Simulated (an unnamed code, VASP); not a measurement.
# Cross-check of GaN between VASP and the unnamed code, part 2 of 3

One calculation is typed for both programs; each brings its own data sets. How far apart do they land? The cell is taken from a series of runs on this material, whose earlier steps may have relaxed, scaled, displaced or heated it; both programs get it as it stands.

VASP 6.6.1 and the unnamed code.

So far: The starting structure; the unnamed code: zone-centre phonons, PBE, pair 1.

## (3) VASP: zone-centre phonons, PBE, pair 1

Level of this step: PBE; plane waves and PAW (Ga_d, N) (VASP).

The same cell, functional and mesh now go to VASP, with its own data sets.

Lines of VASP's logs that name or quote its potential files are left out.

INCAR

```
SYSTEM = GaN
PREC = Accurate
ENCUT = 600
EDIFF = 1E-08
NELM = 120
ISMEAR = 0
SIGMA = 0.01
LREAL = .FALSE.
ALGO = Normal
GGA = PE
NBANDS = 15
LORBIT = 11
LWAVE = .FALSE.
LCHARG = .FALSE.
ISIF = 2
IBRION = 8
LASPH = .TRUE.
GGA_COMPAT = .FALSE.
EFERMI = MIDGAP
NELMDL = -8
KPAR = 2
```

POSCAR

```
GaN
1.0
    3.3084887855      0.0000000000      0.0000000000
   -1.6542443928      2.8652353364      0.0000000000
    0.0000000000      0.0000000000     23.8000000000
Ga N
1 1
Direct
    0.3333333333      0.6666666667      0.4201680672
    0.6666666666      0.3333333334      0.4201680672
```

KPOINTS

```
Automatic mesh
0
Gamma
9 9 1
0 0 0
```

Potentials, in the order of the species: Ga_d and N (PBE family, release 64).

The run is started by

```
> mpirun -np 2 vasp_std
```

Numbers of over 12 decimals in the logs are rounded to 6 here.

The program printed:

```text
[banner, memory and clock lines left out]
running    2 mpi-ranks, on    1 nodes
 distrk:  each k-point on    1 cores,    2 groups
 distr:  one band on    1 cores,    1 groups

 POSCAR found type information on POSCAR GaN
 POSCAR found :  2 types and       2 ions
 LDA part: xc-table for (Slater+PW92), standard interpolation
 POSCAR, INCAR and KPOINTS ok, starting setup
 FFT: planning ... GRIDC
 FFT: planning ... GRID_SOFT
 FFT: planning ... GRID
 WAVECAR not read
 entering main loop
       N       E                     dE             d eps       ncg     rms          rms(c)
DAV:   1     0.116818822208E+03    0.11682E+03   -0.79610E+03   368   0.104E+03
DAV:   2     0.685576457852E+01   -0.10996E+03   -0.10039E+03   498   0.219E+02
DAV:   3    -0.131285488042E+02   -0.19984E+02   -0.19714E+02   432   0.887E+01
DAV:   4    -0.140667317078E+02   -0.93818E+00   -0.93643E+00   474   0.245E+01
DAV:   5    -0.140779811469E+02   -0.11249E-01   -0.11249E-01   460   0.245E+00
DAV:   6    -0.140783375052E+02   -0.35636E-03   -0.35636E-03   494   0.422E-01
DAV:   7    -0.140783439547E+02   -0.64494E-05   -0.64495E-05   452   0.464E-02
DAV:   8    -0.140783444423E+02   -0.48762E-06   -0.48762E-06   544   0.102E-02    0.858E+00
DAV:   9    -0.114157112956E+02    0.26626E+01   -0.11692E+01   576   0.475E+01    0.315E+00
DAV:  10    -0.114213800619E+02   -0.56688E-02   -0.78844E-01   430   0.915E+00    0.218E+00
DAV:  11    -0.113954663675E+02    0.25914E-01   -0.39686E-01   518   0.910E+00    0.152E+00
DAV:  12    -0.113680629487E+02    0.27403E-01   -0.10012E-01   573   0.529E+00    0.545E-01
DAV:  13    -0.113691545799E+02   -0.10916E-02   -0.70890E-03   486   0.918E-01    0.337E-01
DAV:  14    -0.113642028202E+02    0.49518E-02   -0.11051E-02   513   0.142E+00    0.192E-01
[...]
DAV:  22    -0.113659060092E+02   -0.37951E-04   -0.43382E-06   477   0.222E-02    0.198E-03
DAV:  23    -0.113659128030E+02   -0.67938E-05   -0.44472E-07   461   0.513E-03    0.173E-03
DAV:  24    -0.113659160280E+02   -0.32250E-05   -0.21858E-07   462   0.663E-03    0.293E-04
DAV:  25    -0.113659164232E+02   -0.39521E-06   -0.27564E-08   401   0.125E-03    0.322E-04
DAV:  26    -0.113659165932E+02   -0.16996E-06   -0.25443E-09   327   0.559E-04    0.915E-05
DAV:  27    -0.113659166257E+02   -0.32512E-07   -0.12497E-09   327   0.251E-04    0.882E-06
DAV:  28    -0.113659166365E+02   -0.10795E-07   -0.27921E-10   306   0.175E-04    0.840E-06
DAV:  29    -0.113659166387E+02   -0.21741E-08   -0.34844E-11   334   0.960E-05
   1 F= -.11365917E+02 E0= -.11365917E+02  d E =0.000000E+00
 Linear response reoptimize wavefunctions to high precision
DAV:   1    -0.113659166391E+02   -0.39881E-09    0.11277E-12   306   0.640E-05
DAV:   2    -0.113659166391E+02   -0.56389E-10    0.14100E-11   369   0.332E-05
 Linear response DOF=           4
 Linear response progress:
  Degree of freedom:   1/  4
       N       E                     dE             d eps       ncg     rms          rms(c)
RMM:   1    -0.164802905716E+00   -0.16480E+00   -0.18075E-03  1600   0.776E+00
RMM:   2    -0.161869559957E+00    0.29333E-02   -0.38113E-02  2235   0.147E+00    0.716E-02
RMM:   3    -0.161590470752E+00    0.27909E-03   -0.24330E-03  2400   0.378E-01    0.428E-02
RMM:   4    -0.161211562323E+00    0.37891E-03   -0.28276E-04  2496   0.130E-01    0.754E-03
RMM:   5    -0.161156810616E+00    0.54752E-04   -0.20025E-06  2605   0.451E-02    0.311E-03
RMM:   6    -0.161157658097E+00   -0.84748E-06   -0.41657E-06  2567   0.176E-02    0.645E-04
RMM:   7    -0.161157188518E+00    0.46958E-06   -0.14203E-06  2684   0.701E-03    0.420E-04
RMM:   8    -0.161158221922E+00   -0.10334E-05   -0.47347E-07  2523   0.313E-03    0.104E-04
RMM:   9    -0.161157796642E+00    0.42528E-06   -0.60069E-08  2632   0.139E-03    0.290E-05
RMM:  10    -0.161157773868E+00    0.22774E-07   -0.80321E-08  2638   0.682E-04    0.140E-05
RMM:  11    -0.161157686828E+00    0.87040E-07   -0.10099E-07  2646   0.375E-04    0.341E-06
RMM:  12    -0.161157700152E+00   -0.13324E-07   -0.53212E-08  2695   0.226E-04    0.254E-06
RMM:  13    -0.161157723048E+00   -0.22896E-07    0.15420E-09  2622   0.159E-04    0.100E-06
RMM:  14    -0.161157724248E+00   -0.11998E-08   -0.15209E-08  2644   0.124E-04    0.873E-07
 first order change of Fermi-energy  -0.16116E-03
 force on displaced ion       1 direction 1 : -15.379   0.002   0.000
 Linear response progress:
  Degree of freedom:   2/  4
       N       E                     dE             d eps       ncg     rms          rms(c)
RMM:   1    -0.176735502127E+00   -0.17674E+00    0.49976E-01   461   0.103E+01
RMM:   2    -0.179705323227E+00   -0.29698E-02   -0.22344E-02   640   0.117E+00    0.793E-02
RMM:   3    -0.180017233955E+00   -0.31191E-03   -0.35631E-03   710   0.360E-01    0.412E-02
RMM:   4    -0.179920811442E+00    0.96423E-04   -0.29861E-04   716   0.102E-01    0.113E-02
RMM:   5    -0.179863996538E+00    0.56815E-04   -0.37985E-05   743   0.375E-02    0.338E-03
RMM:   6    -0.179859700347E+00    0.42962E-05   -0.54691E-06   734   0.156E-02    0.200E-03
RMM:   7    -0.179872362626E+00   -0.12662E-04   -0.23497E-06   730   0.710E-03    0.102E-03
RMM:   8    -0.179892226019E+00   -0.19863E-04   -0.14101E-06   744   0.422E-03    0.553E-04
RMM:   9    -0.179901061480E+00   -0.88355E-05   -0.13629E-06   750   0.308E-03    0.244E-04
RMM:  10    -0.179899708896E+00    0.13526E-05   -0.16535E-07   761   0.120E-03    0.148E-04
RMM:  11    -0.179898904698E+00    0.80420E-06   -0.16771E-07   750   0.882E-04    0.657E-05
RMM:  12    -0.179898948418E+00   -0.43719E-07   -0.55564E-08   767   0.475E-04    0.353E-05
RMM:  13    -0.179899315472E+00   -0.36705E-06   -0.49409E-08   763   0.318E-04    0.171E-05
RMM:  14    -0.179899310877E+00    0.45949E-08   -0.11590E-08   775   0.184E-04    0.910E-06
 first order change of Fermi-energy   0.14439E-02
 force on displaced ion       1 direction 3 :  -0.000   0.000  -3.727
 Linear response progress:
  Degree of freedom:   3/  4
       N       E                     dE             d eps       ncg     rms          rms(c)
RMM:   1    -0.236466381304E+00   -0.23647E+00    0.12473E-01  2656   0.411E+00
RMM:   2    -0.227647885051E+00    0.88185E-02   -0.27463E-02  2141   0.128E+00    0.133E-01
RMM:   3    -0.229104618908E+00   -0.14567E-02   -0.42142E-03  2301   0.432E-01    0.719E-02
RMM:   4    -0.230409229734E+00   -0.13046E-02   -0.54813E-04  2260   0.176E-01    0.182E-02
RMM:   5    -0.230442329920E+00   -0.33100E-04   -0.39438E-05  2402   0.483E-02    0.488E-03
RMM:   6    -0.230408632300E+00    0.33698E-04   -0.29877E-06  2387   0.146E-02    0.180E-03
RMM:   7    -0.230404684710E+00    0.39476E-05   -0.51955E-07  2406   0.478E-03    0.417E-04
RMM:   8    -0.230401509160E+00    0.31756E-05   -0.44647E-08  2516   0.178E-03    0.963E-05
RMM:   9    -0.230402116850E+00   -0.60769E-06   -0.32101E-08  2443   0.605E-04    0.397E-05
RMM:  10    -0.230401866377E+00    0.25047E-06   -0.23221E-08  2617   0.259E-04    0.544E-06
RMM:  11    -0.230401897760E+00   -0.31383E-07   -0.41806E-08  2588   0.124E-04    0.331E-06
RMM:  12    -0.230401878013E+00    0.19747E-07   -0.10687E-07  2646   0.896E-05    0.920E-07
RMM:  13    -0.230401886356E+00   -0.83433E-08   -0.57238E-08  2680   0.755E-05    0.519E-07
 first order change of Fermi-energy   0.26993E-03
 force on displaced ion       2 direction 1 : -15.398   0.003   0.000
 Linear response progress:
  Degree of freedom:   4/  4
       N       E                     dE             d eps       ncg     rms          rms(c)
RMM:   1    -0.254616267237E+00   -0.25462E+00    0.17244E-01   662   0.288E+00
RMM:   2    -0.256809995235E+00   -0.21937E-02   -0.68683E-03   616   0.693E-01    0.111E-01
RMM:   3    -0.257602915525E+00   -0.79292E-03   -0.14164E-03   720   0.239E-01    0.538E-02
RMM:   4    -0.258557492769E+00   -0.95458E-03   -0.56071E-04   731   0.125E-01    0.142E-02
RMM:   5    -0.258610791769E+00   -0.53299E-04   -0.37900E-05   741   0.308E-02    0.300E-03
RMM:   6    -0.258575827373E+00    0.34964E-04   -0.90826E-07   743   0.794E-03    0.162E-03
RMM:   7    -0.258552756652E+00    0.23071E-04   -0.21073E-06   758   0.495E-03    0.884E-04
RMM:   8    -0.258544794151E+00    0.79625E-05   -0.35910E-07   766   0.179E-03    0.579E-04
RMM:   9    -0.258547975679E+00   -0.31815E-05   -0.54779E-07   759   0.157E-03    0.231E-04
RMM:  10    -0.258549620913E+00   -0.16452E-05   -0.33173E-07   791   0.101E-03    0.201E-04
RMM:  11    -0.258545841772E+00    0.37791E-05   -0.91869E-09   719   0.497E-04    0.638E-05
RMM:  12    -0.258546282114E+00   -0.44034E-06   -0.35013E-08   778   0.370E-04    0.270E-05
RMM:  13    -0.258546047015E+00    0.23510E-06   -0.98559E-09   769   0.196E-04    0.226E-05
RMM:  14    -0.258546259488E+00   -0.21247E-06   -0.72288E-09   782   0.131E-04    0.495E-06
RMM:  15    -0.258546321485E+00   -0.61997E-07    0.14375E-09   771   0.756E-05    0.616E-06
RMM:  16    -0.258546245267E+00    0.76218E-07   -0.51752E-09   777   0.648E-05    0.133E-06
RMM:  17    -0.258546248603E+00   -0.33364E-08    0.38898E-11   741   0.449E-05    0.137E-06
 first order change of Fermi-energy  -0.10848E-03
 force on displaced ion       2 direction 3 :  -0.000  -0.000  -3.706
 Linear response finished
```

OUTCAR, selected parts (step 3):

```text
ion  position               nearest neighbor table
   1  0.333  0.667  0.420-   2 1.91   2 1.91   2 1.91
   2  0.667  0.333  0.420-   1 1.91   1 1.91   1 1.91

  LATTYP: Found a hexagonal cell.
 ALAT       =     3.3084887855
 C/A-ratio  =     7.1936166459

 Subroutine GETGRP returns: Found 12 space group operations
 (whereof  6 operations were pure point group operations)

The static configuration has the point symmetry C_3v.
 The point group associated with its full space group is D_3h.

 Found     12 irreducible k-points:

   k-points           NKPTS =     12   k-points in BZ     NKDIM =     12   number of bands    NBANDS=     15

   dimension x,y,z NGX =    28 NGY =   28 NGZ =  192
   dimension x,y,z NGXF=    56 NGYF=   56 NGZF=  384

   ENCUT  =  600.0 eV  44.10 Ry    6.64 a.u.   6.61  6.61 47.53*2*pi/ulx,y,z

   NELECT =      18.0000    total number of electrons

 k-points in reciprocal lattice and weights: Automatic mesh
   0.00000000  0.00000000  0.00000000       0.012
   0.11111111  0.00000000  0.00000000       0.074
   0.22222222 -0.00000000  0.00000000       0.074
   0.33333333  0.00000000  0.00000000       0.074
   0.44444444 -0.00000000  0.00000000       0.074
   0.11111111  0.11111111  0.00000000       0.074
   0.22222222  0.11111111  0.00000000       0.148
   0.33333333  0.11111111  0.00000000       0.148
   0.44444444  0.11111111  0.00000000       0.074
   0.22222222  0.22222222  0.00000000       0.074
   0.33333333  0.22222222  0.00000000       0.148
   0.33333333  0.33333333  0.00000000       0.025

 average (electrostatic) potential at core
       1 -73.2592       2 -71.4729

  Total       -2.9366121     -2.9366121     -0.0350643      0.0000000      0.0000000      0.0000000
  in kB      -20.8540418    -20.8540418     -0.2490057      0.0000000      0.0000000      0.0000000
  external PRESSURE =     -13.9856965 kB  Pullay stress =       0.0000000 kB

  energy-cutoff  :      600.00
  volume of cell :      225.61
      direct lattice vectors                 reciprocal lattice vectors
     3.308488785  0.000000000  0.000000000     0.302252800  0.174505736  0.000000000
    -1.654244393  2.865235336  0.000000000     0.000000000  0.349011471  0.000000000
     0.000000000  0.000000000 23.800000000     0.000000000  0.000000000  0.042016807

 POSITION                                       TOTAL-FORCE (eV/Angst)
 -----------------------------------------------------------------------------------
     -0.00000      1.91016     10.00000         0.000000     -0.000000      0.000000
      1.65424      0.95508     10.00000         0.000000      0.000000     -0.000000
 -----------------------------------------------------------------------------------
    total drift:                                0.000000     -0.000000     -0.000161

 Eigenvectors and eigenvalues of the dynamical matrix
 ----------------------------------------------------

   1 f  =   17.963528 THz   112.868178 2PiTHz  599.198812 cm-1    74.291151 meV
             X         Y         Z           dx          dy          dz
     -0.000000  1.910157 10.000000    -0.226021    0.340548    0.000000
      1.654244  0.955078 10.000000     0.504687   -0.760416    0.000000

   2 f  =   17.963528 THz   112.868178 2PiTHz  599.198812 cm-1    74.291151 meV
             X         Y         Z           dx          dy          dz
     -0.000000  1.910157 10.000000     0.340548    0.226021    0.000000
      1.654244  0.955078 10.000000    -0.760416   -0.504687    0.000000

   3 f  =    8.817625 THz    55.402771 2PiTHz  294.124304 cm-1    36.466750 meV
             X         Y         Z           dx          dy          dz
     -0.000000  1.910157 10.000000     0.000000    0.000000   -0.409930
      1.654244  0.955078 10.000000     0.000000    0.000000    0.912117

   4 f/i=    0.004088 THz     0.025688 2PiTHz    0.136374 cm-1     0.016908 meV
             X         Y         Z           dx          dy          dz
     -0.000000  1.910157 10.000000    -0.549689    0.728549    0.000000
      1.654244  0.955078 10.000000    -0.246175    0.326276    0.000000

   5 f/i=    0.004088 THz     0.025688 2PiTHz    0.136374 cm-1     0.016908 meV
             X         Y         Z           dx          dy          dz
     -0.000000  1.910157 10.000000    -0.728549   -0.549689    0.000000
      1.654244  0.955078 10.000000    -0.326276   -0.246175    0.000000

   6 f/i=    0.009614 THz     0.060409 2PiTHz    0.320701 cm-1     0.039762 meV
             X         Y         Z           dx          dy          dz
     -0.000000  1.910157 10.000000     0.000000    0.000000    0.912117
      1.654244  0.955078 10.000000     0.000000    0.000000    0.409930

 ELASTIC MODULI CONTR FROM IONIC RELAXATION (kBar)
 Direction    XX          YY          ZZ          XY          YZ          ZX
 --------------------------------------------------------------------------------
 XX         -39.1728     39.1728      0.0000      0.0000     -0.0000     -0.0000
 YY          39.1728    -39.1728     -0.0000      0.0000      0.0000      0.0000
 ZZ           0.0000     -0.0000     -0.0000     -0.0000      0.0000      0.0000
 XY           0.0000      0.0000     -0.0000    -39.1728     -0.0000     -0.0000
 YZ          -0.0000      0.0000      0.0000     -0.0000     -0.0000     -0.0000
 ZX          -0.0000      0.0000      0.0000     -0.0000     -0.0000     -0.0000
 --------------------------------------------------------------------------------
```

Energies printed during the response cycles are not total energies of the cell.

## (4) Side by side

Known differences besides the potentials themselves: fixed occupations in the unnamed code, narrow Gaussian smearing in VASP; the unnamed code cuts the interaction across the vacuum, VASP repeats the sheet without a dipole correction; the cutoff is 420 eV in the unnamed code and 600 eV in VASP. Total energies have different zeros and are not compared.

Both answers:

```csv
quantity,unnamed code,VASP,difference
optical mode 1 (cm⁻¹),296.2,294.1,+0.71 %
optical mode 2 to 3 (cm⁻¹),603.8,599.2,+0.77 %
```

Modes are paired by rising frequency, not by their patterns, so a pair may set unlike modes beside each other; they are those without the splitting of longitudinal modes. Where the cell holds vacuum, a pressure given here is an average over it and none of the material.

## (5) VASP: zone-centre phonons, PBE, pair 2

Second derivatives magnify differences that forces hide, and they need a tight electronic threshold.

INCAR is that of step 3.

POSCAR

```
GaN
1.0
    3.3406100359      0.0000000000      0.0000000000
   -1.6703050180      2.8930531552      0.0000000000
    0.0000000000      0.0000000000     23.8000000000
Ga N
1 1
Direct
    0.3333333333      0.6666666667      0.4201680672
    0.6666666666      0.3333333334      0.4201680672
```

KPOINTS is that of step 3.

The run is started by

```
> mpirun -np 2 vasp_std
```

The program printed:

```text
[... set-up lines as in an earlier step ...]
 entering main loop
       N       E                     dE             d eps       ncg     rms          rms(c)
DAV:   1     0.115738718340E+03    0.11574E+03   -0.81209E+03   360   0.106E+03
DAV:   2     0.745530185329E+01   -0.10828E+03   -0.97506E+02   481   0.217E+02
DAV:   3    -0.129093389922E+02   -0.20365E+02   -0.20051E+02   426   0.876E+01
DAV:   4    -0.139401974319E+02   -0.10309E+01   -0.10291E+01   472   0.255E+01
[...]
DAV:  26    -0.113019703359E+02   -0.92039E-07   -0.16922E-09   327   0.424E-04    0.482E-05
DAV:  27    -0.113019703997E+02   -0.63799E-07   -0.14546E-09   306   0.246E-04    0.108E-05
DAV:  28    -0.113019704046E+02   -0.49631E-08   -0.19090E-10   376   0.134E-04
   1 F= -.11301970E+02 E0= -.11301970E+02  d E =0.000000E+00
 Linear response reoptimize wavefunctions to high precision
DAV:   1    -0.113019704072E+02   -0.26039E-08   -0.39866E-11   306   0.808E-05
DAV:   2    -0.113019704072E+02    0.45475E-11    0.66530E-12   320   0.396E-05
 Linear response DOF=           4
 Linear response progress:
[...]
RMM:  11    -0.229549461379E+00    0.62309E-07    0.14714E-08  2668   0.118E-04    0.550E-06
RMM:  12    -0.229549451335E+00    0.10044E-07    0.50564E-09  2630   0.495E-05    0.244E-06
RMM:  13    -0.229549453883E+00   -0.25476E-08    0.15374E-09  2451   0.305E-05    0.979E-07
 first order change of Fermi-energy   0.25121E-03
 force on displaced ion       2 direction 1 : -13.899   0.003   0.000
 Linear response progress:
  Degree of freedom:   4/  4
       N       E                     dE             d eps       ncg     rms          rms(c)
RMM:   1    -0.255228496450E+00   -0.25523E+00    0.15627E-01   660   0.285E+00
RMM:   2    -0.255982823143E+00   -0.75433E-03   -0.91774E-03   619   0.700E-01    0.110E-01
RMM:   3    -0.256803927014E+00   -0.82110E-03   -0.12120E-03   716   0.227E-01    0.548E-02
RMM:   4    -0.257779159761E+00   -0.97523E-03   -0.56613E-04   730   0.124E-01    0.143E-02
[...]
RMM:  16    -0.257747484155E+00    0.26464E-07    0.21222E-10   778   0.273E-05    0.207E-06
RMM:  17    -0.257747468769E+00    0.15386E-07    0.75196E-10   760   0.265E-05    0.726E-07
RMM:  18    -0.257747469762E+00   -0.99281E-09    0.17059E-09   713   0.152E-05    0.434E-07
 first order change of Fermi-energy  -0.11293E-03
 force on displaced ion       2 direction 3 :   0.000  -0.000  -3.718
 Linear response finished
```

From OUTCAR (step 5):

```text
  Total       -3.7389084     -3.7389084     -0.0353149      0.0000000      0.0000000     -0.0000000
  in kB      -26.0433145    -26.0433145     -0.2459857      0.0000000      0.0000000     -0.0000000
  external PRESSURE =     -17.4442049 kB  Pullay stress =       0.0000000 kB

 POSITION                                       TOTAL-FORCE (eV/Angst)
 -----------------------------------------------------------------------------------
     -0.00000      1.92870     10.00000         0.000000      0.000000      0.000000
      1.67031      0.96435     10.00000        -0.000000     -0.000000     -0.000000
 -----------------------------------------------------------------------------------
    total drift:                                0.000001     -0.000001     -0.000172

[... 1 part as in an earlier step ...]

[... 1 further part left out ...]
```

[end of part 2 of 3]

[Lines on the potential files, build, host, timing and source positions are cut from VASP's logs without a mark.]

[Logs are printed without paths, hosts, clocks, repeated set-up lines and the standing remarks that a program may print on its own settings, such as how far it seeks lower states.]

[Hosts, paths, dates, database ids (printed as entryN), source tags and the programs' standing remarks are cut or masked in the printed files.]

[VASP runs that did not converge can be left out without a line of their own.]
